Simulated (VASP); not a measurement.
# YFeCuSi2 (I-4m2) in VASP: relaxation of cell and atoms with PBEsol

Aim: the relaxation of cell and atoms of YFeCuSi2 with PBEsol.

Everything below comes from runs of VASP 6.6.1. Logs are shortened: lines on timing, memory, paths and dates and some standing lists are left out, and cuts for length are marked.

### Step 1. The cell of the first run

The structure is tetragonal, space group I-4m2 (No. 119). Conventional cell: a = 3.914 Å, b = 3.914 Å, c = 9.783 Å, α = 90.00°, β = 90.00°, γ = 90.00°. Within 4.0 Å of Y (site symmetry -4m2) lie 10 Si at 3.01 to 3.71 Å and 4 Cu at 3.13 Å and 4 Fe at 3.13 Å and 4 Y at 3.91 Å. Within 3.2 Å of Cu (site symmetry -4m2) lie 4 Si at 2.33 Å and 4 Fe at 2.77 Å and 4 Y at 3.13 Å. Fe (site symmetry -4m2) has 4 Si at 2.33 Å and 4 Cu at 2.77 Å and 4 Y at 3.13 Å within 3.2 Å. Si (site symmetry 2mm) has 2 Fe at 2.33 Å and 2 Cu at 2.33 Å and 1 Si at 2.36 Å and 4 Y at 3.01 Å within 3.1 Å.

### Step 2. Relaxation of cell and atoms, PBEsol, collinear spin, ferromagnetic start

Input file INCAR:

```
SYSTEM = YFeCuSi2
PREC     = Accurate       ! precision mode
ENCUT    = 600            ! plane-wave cutoff, eV
EDIFF    = 1E-7           ! SCF threshold, eV
ISMEAR   = -1             ! smearing method
SIGMA    = 0.05           ! smearing width, eV
LREAL    = .FALSE.        ! projectors in reciprocal space
LASPH    = .TRUE.         ! aspherical terms in the spheres
NELM     = 150            ! most SCF steps
ALGO     = Normal         ! electronic algorithm
ISIF     = 3              ! what is computed and relaxed
LWAVE    = .FALSE.        ! write WAVECAR
LCHARG   = .FALSE.        ! write CHGCAR
ISPIN    = 2              ! spin polarisation
MAGMOM   = 0 0.6 3 0 0    ! initial moments
LORBIT   = 11             ! projections on sites
LMAXMIX  = 4              ! l up to which the mixer works
GGA      = PS             ! functional
IBRION   = 2              ! ionic algorithm
NSW      = 90             ! ionic steps
EDIFFG   = -0.015         ! ionic threshold
KPAR     = 4
```

Input file KPOINTS:

```
regular mesh
0
G
  10 10 10
  0 0 0
```

Input file POSCAR:

```
YFeCuSi2
1.0
   -1.9570000000      1.9570000000      4.8915000000
    1.9570000000     -1.9570000000      4.8915000000
    1.9570000000      1.9570000000     -4.8915000000
Y Cu Fe Si
1 1 1 2
Direct
    0.0000000000      0.0000000000      0.0000000000
    0.2500000000      0.7500000000      0.5000000000
    0.7500000000      0.2500000000      0.5000000000
    0.3793000000      0.3793000000      0.0000000000
    0.6207000000      0.6207000000      0.0000000000
```

Potentials or basis: VASP PAW PBE potentials, release 64 (Y_sv, Cu, Fe, Si).

Started as:

```console
> cat potpaw_PBE.64/Y_sv/POTCAR potpaw_PBE.64/Cu/POTCAR potpaw_PBE.64/Fe/POTCAR potpaw_PBE.64/Si/POTCAR > POTCAR
> mpirun -np 4 vasp_std > vasp.out
```

OUTCAR:

```text
SYSTEM = YFeCuSi2
   PREC = Accurate
   ENCUT = 600
   EDIFF = 1E-7
   ISMEAR = -1
   LREAL = .FALSE.
   LASPH = .TRUE.
   NELM = 150
   ISIF = 3
   ISPIN = 2
   LORBIT = 11
   GGA = PS
   IBRION = 2
   NSW = 90
   EDIFFG = -0.015

 ion  position               nearest neighbor table
   1  0.000  0.000  0.000-   5 3.01   5 3.01   5 3.01   4 3.01   5 3.01   4 3.01   4 3.01   4 3.01
                             2 3.13   3 3.13   3 3.13   2 3.13   3 3.13   2 3.13   2 3.13   3 3.13
   2  0.250  0.750  0.500-   4 2.33   5 2.33   4 2.33   5 2.33   3 2.77   3 2.77   3 2.77   3 2.77
                             1 3.13   1 3.13   1 3.13   1 3.13
   3  0.750  0.250  0.500-   4 2.33   5 2.33   4 2.33   5 2.33   2 2.77   2 2.77   2 2.77   2 2.77
                             1 3.13   1 3.13   1 3.13   1 3.13
   4  0.379  0.379  0.000-   2 2.33   3 2.33   2 2.33   3 2.33   5 2.36   1 3.01   1 3.01   1 3.01
                             1 3.01   1 3.71
   5  0.621  0.621  0.000-   2 2.33   3 2.33   2 2.33   3 2.33   4 2.36   1 3.01   1 3.01   1 3.01
                             1 3.01   1 3.71

  LATTYP: Found a body centered tetragonal cell.
 ALAT       =     3.9140000000
 C/A-ratio  =     2.4994890138

  Lattice vectors:

 A1 = (  -1.9570000000,   1.9570000000,   4.8915000000)
 A2 = (   1.9570000000,  -1.9570000000,   4.8915000000)
 A3 = (   1.9570000000,   1.9570000000,  -4.8915000000)

Analysis of symmetry for initial positions (statically):
=====================================================================
 Subroutine PRICEL returns:
 Original cell was already a primitive cell.

 Routine SETGRP: Setting up the symmetry group for a
 body centered tetragonal supercell.

 Subroutine GETGRP returns: Found  8 space group operations
 (whereof  8 operations were pure point group operations)
 out of a pool of 16 trial point group operations.

The static configuration has the point symmetry D_2d.

Analysis of symmetry for dynamics (positions and initial velocities):
=====================================================================
 Subroutine PRICEL returns:
 Original cell was already a primitive cell.

 Routine SETGRP: Setting up the symmetry group for a
 body centered tetragonal supercell.

 Subroutine GETGRP returns: Found  8 space group operations
 (whereof  8 operations were pure point group operations)
 out of a pool of 16 trial point group operations.

The dynamic configuration has the point symmetry D_2d.

Analysis of structural, dynamic, and magnetic symmetry:
=====================================================================
 Subroutine PRICEL returns:
 Original cell was already a primitive cell.

 Routine SETGRP: Setting up the symmetry group for a
 body centered tetragonal supercell.

 Subroutine GETGRP returns: Found  8 space group operations
 (whereof  8 operations were pure point group operations)
 out of a pool of 16 trial point group operations.

The overall configuration has the point symmetry D_2d.

 Subroutine INISYM returns: Found  8 space group operations
 (whereof  8 operations are pure point group operations),
 and found     1 'primitive' translations

----------------------------------------------------------------------------------------

                                     Primitive cell

  volume of cell :      74.9348

  direct lattice vectors                    reciprocal lattice vectors
    -1.957000000  1.957000000  4.891500000     0.000000000  0.255493102  0.102218133
     1.957000000 -1.957000000  4.891500000     0.255493102  0.000000000  0.102218133
     1.957000000  1.957000000 -4.891500000     0.255493102  0.255493102  0.000000000

  length of vectors
     5.620184183  5.620184183  5.620184183     0.275182252  0.275182252  0.361321809

  position of ions in fractional coordinates (direct lattice)
     0.000000000  0.000000000  0.000000000
     0.250000000  0.750000000  0.500000000
     0.750000000  0.250000000  0.500000000
     0.379300000  0.379300000  0.000000000
     0.620700000  0.620700000  0.000000000

  ion indices of the primitive-cell ions
   primitive index   ion index
                 1           1
                 2           2
                 3           3
                 4           4
                 5           5

----------------------------------------------------------------------------------------

 KPOINTS: regular mesh

Automatic generation of k-mesh.
 Grid dimensions read from file:
 generate k-points for:   10   10   10

 Generating k-lattice:

  Cartesian coordinates                     Fractional coordinates (reciprocal lattice)
     0.000000000  0.025549310  0.010221813     0.100000000  0.000000000 -0.000000000
     0.025549310  0.000000000  0.010221813     0.000000000  0.100000000 -0.000000000
     0.025549310  0.025549310  0.000000000     0.000000000  0.000000000  0.100000000

  Length of vectors
     0.027518225  0.027518225  0.036132181

  Shift w.r.t. Gamma in fractional coordinates (k-lattice)
     0.000000000  0.000000000  0.000000000

 Subroutine IBZKPT returns following result:
 ===========================================

 Found    102 irreducible k-points:

 Following reciprocal coordinates:
            Coordinates               Weight
  0.000000  0.000000  0.000000      1.000000
  0.100000  0.000000  0.000000      8.000000
  0.200000  0.000000  0.000000      8.000000
  0.300000  0.000000 -0.000000      8.000000
  0.400000  0.000000  0.000000      8.000000
  0.500000  0.000000 -0.000000      4.000000
[... 16 lines left out ...]
  0.300000  0.300000 -0.000000      8.000000
  0.400000  0.300000  0.000000     16.000000
 [... further k-points ...]
   k-points           NKPTS =    102   k-points in BZ     NKDIM =    102   number of bands    NBANDS=     25
   number of dos      NEDOS =    301   number of ions     NIONS =      5
   total plane-waves  NPLWV = 110592
   dimension x,y,z NGX =    48 NGY =   48 NGZ =   48
   dimension x,y,z NGXF=    96 NGYF=   96 NGZF=   96
   ions per type =               1   1   1   2
   NGX,Y,Z   is equivalent  to a cutoff of  14.20, 14.20, 14.20 a.u.
   NGXF,Y,Z  is equivalent  to a cutoff of  28.40, 28.40, 28.40 a.u.
 SYSTEM =  YFeCuSi2
   PREC   = accura    normal or accurate (medium, high low for compatibility)
   ISTART =      0    job   : 0-new  1-cont  2-samecut
   ICHARG =      2    charge: 1-file 2-atom 10-const
   ISPIN  =      2    spin polarized calculation?
   LNONCOLLINEAR =      F non collinear calculations
   LSORBIT =      F    spin-orbit coupling
   LASPH  =      T    aspherical Exc in radial PAW
   ENCUT  =  600.0 eV  44.10 Ry    6.64 a.u.  11.22 11.22 11.22*2*pi/ulx,y,z
   NELM   =    150;   NELMIN=  2; NELMDL= -5     # of ELM steps
   EDIFF  = 0.1E-06   stopping-criterion for ELM
   LREAL  =      F    real-space projection
   EDIFFG = -.1E-01   stopping-criterion for IOM
   NSW    =     90    number of steps for IOM
   IBRION =      2    ionic relax: 0-MD 1-quasi-New 2-CG
   NFREE  =      1    steps in history (QN), initial steepest desc. (CG)
   ISIF   =      3    stress and relaxation
   ISYM   =      2    0-nonsym 1-usesym 2-fastsym
   POTIM  = 0.5000    time-step for ionic-motion
   TEBEG  =    0.0;   TEEND  =   0.0 temperature during run
   PSTRESS=    0.0 pullay stress
   NELECT =      38.0000    total number of electrons
   NUPDOWN=      -1.0000    fix difference up-down
   EMIN   =  10.00;   EMAX   =-10.00  energy-range for DOS
   EFERMI =   0.00;   METHOD = LEGACY
   ISMEAR =    -1;   SIGMA  =   0.05  broadening in eV -4-tet -1-fermi 0-gaus
   EFERMI_NEDOS =   21; number of points for ismear=-14 and -15
   IALGO  =     38    algorithm
   IMIX   =      4    mixing-type and parameters
     AMIX     =   0.40;   BMIX     =  1.00
     AMIX_MAG =   1.60;   BMIX_MAG =  1.00
  volume/ion in A,a.u.               =      14.99       101.14
  Fermi-wavevector in a.u.,A,eV,Ry     =   1.305494  2.467025 23.188599  1.704314
  Thomas-Fermi vector in A             =   2.436359
   LORBIT       =     11    0 simple, 1 ext, 2 COOP (PROOUT), +10 PAW based schemes
   GGA     = PS    functional components
   LHFCALC =     F    Hartree Fock is set to
   AEXX    =    0.0000 exact exchange contribution
   IVDW    =     0    specifies the selected vdW correction
   LEPSILON=     F    determine dielectric tensor
   LRPA    =     F    only Hartree local field effects (RPA)
 conjugate gradient relaxation of ions
 spin polarized calculation
  energy-cutoff  :      600.00
  volume of cell :       74.93
 maximum number of plane-waves:      2521
 NGX is ok and might be reduce to    48
   NGX = 23   NGY = 23   NGZ = 23

--------------------------------------- Ionic step        1  -------------------------------------------

 number of electron      37.9999997 magnetization       1.5506656

 Free energy of the ion-electron system (eV)
  ---------------------------------------------------
  ext. energy  EPLUGINS =         0.00000000
  ---------------------------------------------------
  free energy    TOTEN  =       -34.77160735 eV

  energy without entropy =      -34.74846180  energy(sigma->0) =      -34.76003458

------------------------ aborting loop because EDIFF is reached ----------------------------------------

  FORCE on cell =-STRESS in cart. coord.  units (eV):
  Direction    XX          YY          ZZ          XY          YZ          ZX
  --------------------------------------------------------------------------------------
  -------------------------------------------------------------------------------------
  Total       -0.1211525     -0.1211525      0.3035104      0.0000000      0.0000000      0.0000000
  in kB       -2.5903558     -2.5903558      6.4893379      0.0000000      0.0000000      0.0000000
  external PRESSURE =       0.4362087 kB  Pullay stress =       0.0000000 kB
[... 219 lines left out ...]
  energy  without entropy=      -34.7586708848  energy(sigma->0) =      -34.76999162

--------------------------------------- Ionic step        7  -------------------------------------------

 number of electron      37.9999997 magnetization       1.5131690

 Free energy of the ion-electron system (eV)
  ---------------------------------------------------
  ext. energy  EPLUGINS =         0.00000000
  ---------------------------------------------------
  free energy    TOTEN  =       -34.78136628 eV

  energy without entropy =      -34.75866438  energy(sigma->0) =      -34.77001533

 E-fermi :   7.1364     XC(G=0): -11.6922

 val. band max:        7.1350360824   @ k =  -0.2000   0.4000   0.1000
 cond. band min:       7.1390023978   @ k =   0.3000   0.3000  -0.0000
 fundamental gap:      0.0039663154
 Fermi energy:         7.1364393938

 spin component 1

 k-point     1 :       0.0000    0.0000    0.0000
  band No.  band energies     occupation
      1     -34.8025      1.00000
      2     -14.8901      1.00000
      3     -14.8489      1.00000
      4     -14.8489      1.00000
      5      -3.9663      1.00000
      6       0.2852      1.00000
[... 661 lines left out ...]
     24      11.2198      0.00000
     25      11.5748      0.00000

 [... further k-points ...]

 spin component 2

 k-point     1 :       0.0000    0.0000    0.0000
  band No.  band energies     occupation
      1     -34.7878      1.00000
      2     -14.8858      1.00000
      3     -14.8227      1.00000
      4     -14.8227      1.00000
      5      -3.9258      1.00000
      6       0.3259      1.00000
[... 661 lines left out ...]
     24      11.3850      0.00000
     25      11.6386      0.00000

 [... further k-points ...]
[... 5 lines left out ...]
  --------------------------------------------------------------------------------------
  -------------------------------------------------------------------------------------
  Total       -0.0039447     -0.0039447      0.0040826      0.0000000      0.0000000      0.0000000
  in kB       -0.0841961     -0.0841961      0.0871401      0.0000000      0.0000000      0.0000000
  external PRESSURE =      -0.0270840 kB  Pullay stress =       0.0000000 kB
[... 20 lines left out ...]
  FREE ENERGIE OF THE ION-ELECTRON SYSTEM (eV)
  ---------------------------------------------------
  free  energy   TOTEN  =       -34.7813662843 eV

  energy  without entropy=      -34.7586643780  energy(sigma->0) =      -34.77001533

 reached required accuracy - stopping structural energy minimisation

 total charge

# of ion       s       p       d       f       tot
--------------------------------------------------
    1        2.173   6.390   1.076   0.043   9.682
    2        0.489   0.571   9.112   0.000  10.172
    3        0.444   0.516   6.451   0.000   7.410
    4        0.753   0.949   0.000   0.000   1.701
    5        0.753   0.949   0.000   0.000   1.701
--------------------------------------------------
tot          4.612   9.373  16.639   0.043  30.667

 magnetization (x)

# of ion       s       p       d       f       tot
--------------------------------------------------
    1       -0.001   0.005   0.031   0.000   0.034
    2       -0.002  -0.015   0.063   0.000   0.045
    3        0.017   0.020   1.366   0.000   1.404
    4       -0.004  -0.008   0.000   0.000  -0.013
    5       -0.004  -0.008   0.000   0.000  -0.013
--------------------------------------------------
tot          0.005  -0.007   1.460   0.000   1.458
```

It took 15 min on 4 MPI ranks of AMD EPYC 9R45 (Zen 5), shared host; peak memory 0.76 GiB.

What came out:

- Free energy: -34.7814 eV
- Relaxed volume: 15.01 Å³/atom
- Relaxed cell: a = 5.619 Å, b = 5.619 Å, c = 5.619 Å, α = 139.18°, β = 139.18°, γ = 59.10°
- Space group after relaxing (to 0.1 Å): I-4m2 (No. 119)
- Energy gained by relaxing: 2.0 meV/atom
- Ionic steps: 7
- Pressure after relaxing: 0.0 GPa
- Net moment: 1.51 μB per cell
- Site moments: Y +0.03; Cu +0.04; Fe +1.40; Si -0.01 μB
- Valence electrons inside the program's atomic spheres: Y 9.68; Cu 10.17; Fe 7.41; Si 1.70

Step by step:
| step | energy change (eV) | largest force (eV/Å) | pressure (GPa) | volume (Å³) |
| --- | --- | --- | --- | --- |
| 1 | 0.0000 | 0.4240 | 0.04 | 74.93 |
| 2 | -0.0091 | 0.0188 | 0.08 | 74.98 |
| 3 | -0.0091 | 0.0201 | 0.09 | 74.98 |
| 4 | -0.0096 | 0.0118 | -0.05 | 75.08 |
| 5 | -0.0097 | 0.0052 | -0.18 | 75.16 |
| 6 | -0.0097 | 0.0063 | 0.16 | 74.98 |
| 7 | -0.0098 | 0.0009 | 0.00 | 75.06 |

Final structure:
```yaml
crystal:
  lattice:
    - [-1.95942, 1.95942, 4.88778]
    - [1.95942, -1.95942, 4.88778]
    - [1.95942, 1.95942, -4.88778]
  atoms:
    - { symbol: Y, position: [0.00000, 0.00000, 0.00000] }
    - { symbol: Cu, position: [0.25000, 0.75000, 0.50000] }
    - { symbol: Fe, position: [0.75000, 0.25000, 0.50000] }
    - { symbol: Si, position: [0.37683, 0.37683, 0.00000] }
    - { symbol: Si, position: [0.62317, 0.62317, 0.00000] }
```

Levels at points of the mesh, in eV from the Fermi level:
Spin up:
| k point | band 17 | band 18 | band 19 | band 20 | band 21 | band 22 | band 23 | band 24 |
| --- | --- | --- | --- | --- | --- | --- | --- | --- |
| (0.00, 0.00, 0.00) | -1.40 | -1.35 | -1.28 | -0.64 | 1.72 | 1.72 | 2.92 | 3.55 |
| (0.50, 0.00, 0.00) | -1.57 | -1.16 | -0.40 | 0.76 | 1.43 | 2.25 | 2.73 | 3.55 |
| (0.50, 0.50, 0.00) | -1.69 | -1.57 | -1.07 | -0.97 | -0.47 | 2.98 | 3.74 | 4.22 |
| (0.50, 0.50, 0.50) | -1.09 | -1.09 | -0.21 | 0.20 | 2.77 | 2.79 | 2.79 | 3.69 |
Spin down:
```tsv
k point	band 16	band 17	band 18	band 19	band 20	band 21
(0.00, 0.00, 0.00)	-1.11	-1.04	-0.55	-0.09	0.27	2.11
(0.50, 0.00, 0.00)	-1.56	-0.56	-0.25	0.34	0.94	1.89
(0.50, 0.50, 0.00)	-2.00	-0.90	-0.80	-0.31	0.30	1.01
(0.50, 0.50, 0.50)	-0.73	-0.73	-0.16	0.34	0.81	2.85
```

Caveat: the PAW data sets were made with another functional, which shifts forces and pressure a little.
